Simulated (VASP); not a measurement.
All values below come from LDA (Ceperley-Alder, Perdew-Zunger) with spin-orbit coupling, VASP's LDA PAW potentials (set 64) (plane waves; VASP).

The input files of a VASP run:

File KPOINTS:
```
Regular mesh
0
G
6 6 6
```

### INCAR
```
GGA_COMPAT = .FALSE.
NELM = 100
PREC = Accurate
EDIFF = 1E-6
LCHARG = .FALSE.
ISIF = 2
LNONCOLLINEAR = .TRUE.
ALGO = Normal
LWAVE = .FALSE.
LSORBIT = .TRUE.
LREAL = .FALSE.
ISMEAR = 0
LASPH = .TRUE.
LMAXMIX = 4   ! l cut-off of mixed one-centre charges
ENCUT = 300
SIGMA = 0.272   ! width (eV)
SYSTEM = GaFe3
LORBIT = 11   ! lm-projected
```

**POSCAR**
```
GaFe3
1
    3.6380300000     0.0000000000     0.0000000000
    0.0000000000     3.6380300000     0.0000000000
    0.0000000000     0.0000000000     3.6380300000
Ga Fe
1 3
Direct
  0.0000000000   0.0000000000   0.0000000000
  0.0000000000   0.5000000000   0.5000000000
  0.5000000000   0.0000000000   0.5000000000
  0.5000000000   0.5000000000   0.0000000000
```

POTCAR, in this order: Ga_d Fe (LDA.64 set). Program: vasp_ncl. The INCAR's line for the spin-polarised start is left out here.

What VASP printed:

OSZICAR:
```
       N       E                     dE             d eps       ncg     rms          rms(c)
DAV:   1     0.267546929609E+03    0.26755E+03   -0.10626E+04  5264   0.153E+03
DAV:   2     0.545077318755E+01   -0.26210E+03   -0.24492E+03  4936   0.410E+02
DAV:   3    -0.330175197461E+02   -0.38468E+02   -0.35561E+02  5064   0.153E+02
DAV:   4    -0.344529949457E+02   -0.14355E+01   -0.14272E+01  5832   0.360E+01
DAV:   5    -0.344815334961E+02   -0.28539E-01   -0.28533E-01  5864   0.523E+00    0.217E+01
DAV:   6    -0.332255296082E+02    0.12560E+01   -0.28446E+01  5632   0.722E+01    0.146E+01
DAV:   7    -0.318031837317E+02    0.14223E+01   -0.60778E+00  5496   0.384E+01    0.605E+00
DAV:   8    -0.317756387843E+02    0.27545E-01   -0.31606E-01  5648   0.432E+00    0.218E+00
DAV:   9    -0.317560887148E+02    0.19550E-01   -0.79587E-02  6328   0.504E+00    0.218E+00
DAV:  10    -0.317369935552E+02    0.19095E-01   -0.61995E-02  6136   0.485E+00    0.728E-01
DAV:  11    -0.317326933616E+02    0.43002E-02   -0.62003E-03  6528   0.118E+00    0.152E-01
DAV:  12    -0.317325116879E+02    0.18167E-03   -0.73668E-04  5408   0.323E-01    0.663E-02
DAV:  13    -0.317324703610E+02    0.41327E-04   -0.10272E-04  5856   0.116E-01    0.401E-02
DAV:  14    -0.317324658785E+02    0.44825E-05   -0.23173E-05  5608   0.736E-02    0.156E-02
DAV:  15    -0.317324664194E+02   -0.54094E-06   -0.29366E-06  5520   0.201E-02
   1 F= -.31732466E+02 E0= -.31678644E+02  d E =-.107644E+00  mag=    -0.0000    -0.0000     6.5803
```

OUTCAR:
```
------------------------ aborting loop because EDIFF is reached ----------------------------------------
  FORCE on cell =-STRESS in cart. coord.  units (eV):
  Direction    XX          YY          ZZ          XY          YZ          ZX
  --------------------------------------------------------------------------------------
  Total       -4.1663497     -4.1663497     -4.1692628     -0.0000001      0.0000000      0.0000000
  in kB     -138.6332735   -138.6332735   -138.7302050     -0.0000027      0.0000000      0.0000000
  external PRESSURE =    -138.6655840 kB  Pullay stress =       0.0000000 kB
  volume of cell :       48.15
      direct lattice vectors                 reciprocal lattice vectors
     3.638030000  0.000000000  0.000000000     0.274874039  0.000000000  0.000000000
     0.000000000  3.638030000  0.000000000     0.000000000  0.274874039  0.000000000
     0.000000000  0.000000000  3.638030000     0.000000000  0.000000000  0.274874039
 POSITION                                       TOTAL-FORCE (eV/Angst)
 -----------------------------------------------------------------------------------
      0.00000      0.00000      0.00000         0.000000      0.000000      0.000000
      0.00000      1.81902      1.81902         0.000000      0.000000      0.000000
      1.81902      0.00000      1.81902         0.000000      0.000000      0.000000
      1.81902      1.81902      0.00000         0.000000      0.000000      0.000000
 -----------------------------------------------------------------------------------
    total drift:                                0.000000     -0.000000     -0.000000
  FREE ENERGIE OF THE ION-ELECTRON SYSTEM (eV)
  ---------------------------------------------------
  free  energy   TOTEN  =       -31.7324664194 eV

  energy  without entropy=      -31.6248219338  energy(sigma->0) =      -31.67864418

 total charge

# of ion       s       p       d       tot
------------------------------------------
    1        0.896   0.936  10.024  11.856
    2        0.449   0.498   6.269   7.216
    3        0.449   0.498   6.269   7.216
    4        0.449   0.498   6.269   7.216
--------------------------------------------------
tot          2.243   2.430  28.831  33.504

 magnetization (x)

# of ion       s       p       d       tot
------------------------------------------
    1        0.000   0.000  -0.000   0.000
    2        0.000   0.000   0.000   0.000
    3        0.000   0.000   0.000   0.000
    4       -0.000   0.000   0.000  -0.000
--------------------------------------------------
tot         -0.000   0.000   0.000   0.000

 magnetization (y)

# of ion       s       p       d       tot
------------------------------------------
    1        0.000   0.000   0.000   0.000
    2        0.000   0.000  -0.000  -0.000
    3       -0.000  -0.000   0.000   0.000
    4        0.000   0.000  -0.000  -0.000
--------------------------------------------------
tot          0.000   0.000   0.000   0.000

 magnetization (z)

# of ion       s       p       d       tot
------------------------------------------
    1       -0.008  -0.110   0.021  -0.098
    2        0.001   0.001   2.193   2.195
    3        0.001   0.001   2.193   2.195
    4        0.001   0.001   2.193   2.195
--------------------------------------------------
tot         -0.004  -0.108   6.599   6.487

 Ion:    1  E_soc:     -0.0133526

 Ion:    2  E_soc:     -0.0133420

 Ion:    3  E_soc:     -0.0133420

 Ion:    4  E_soc:     -0.0125632
```
(Selected blocks of OUTCAR.)

**OUTCAR**
```
 val. band max:        6.3999980522   @ k =   0.0000   0.0000   0.5000

 cond. band min:       6.4452374861   @ k =   0.0000   0.0000   0.0000


 Fermi energy:         6.4214223918

 k-point     1 :       0.0000    0.0000    0.0000
  band No.  band energies     occupation
      1      -8.4606      1.00000
      2      -8.4595      1.00000
      3      -8.4579      1.00000
      4      -8.4568      1.00000
      5      -8.0151      1.00000
      6      -8.0143      1.00000
      7      -8.0117      1.00000
      8      -8.0110      1.00000
      9      -7.9856      1.00000
     10      -7.9847      1.00000
     11      -4.0636      1.00000
     12      -3.8516      1.00000
     13       1.2638      1.00000
     14       2.5977      1.00000
     15       2.6569      1.00000
     16       2.6571      1.00000
     17       2.8190      1.00000
     18       2.8214      1.00000
     19       2.8228      1.00000
     20       4.0303      1.00000
     21       4.0313      1.00000
     22       4.3488      1.00000
     23       4.3504      1.00000
     24       4.3507      1.00000
     25       4.7724      1.00000
     26       4.7918      1.00000
     27       4.8134      1.00000
     28       5.4775      1.00000
     29       5.4806      1.00000
     30       6.0770      0.96335
     31       6.4452      0.45073
     32       6.4627      0.41498
     33       6.4802      0.37996
     34       6.7913      0.02722
     35       6.8174      0.01975
     36       6.8253      0.01786
     37       6.8425      0.01429
     38       6.8544      0.01218
     39       6.8630      0.01085
     40       7.0289      0.00079
     41       7.0584      0.00046
     42       7.0833      0.00029
     43       7.8384      0.00000
     44       7.8407      0.00000
     45       8.1669      0.00000
     46       8.4136      0.00000
     47       8.4323      0.00000
     48       8.4491      0.00000
     49      11.8727      0.00000
     50      12.8797      0.00000
     51      14.0241      0.00000
...
```

At this cut-off the stress carries a Pulay error, which pulls relaxed volumes low. The run has a spin-polarised start.

The structure comes from a computed database's GaFe3 entry (Pm-3m); how it stands against other phases isn't given here. The cell was not relaxed at this level. The run is one of a series of settings (GGA_COMPAT = .FALSE., ISPIN removed, LNONCOLLINEAR = .TRUE., LSORBIT = .TRUE., another spin-polarised start, program vasp_ncl against the base run), some of them coarse on purpose.
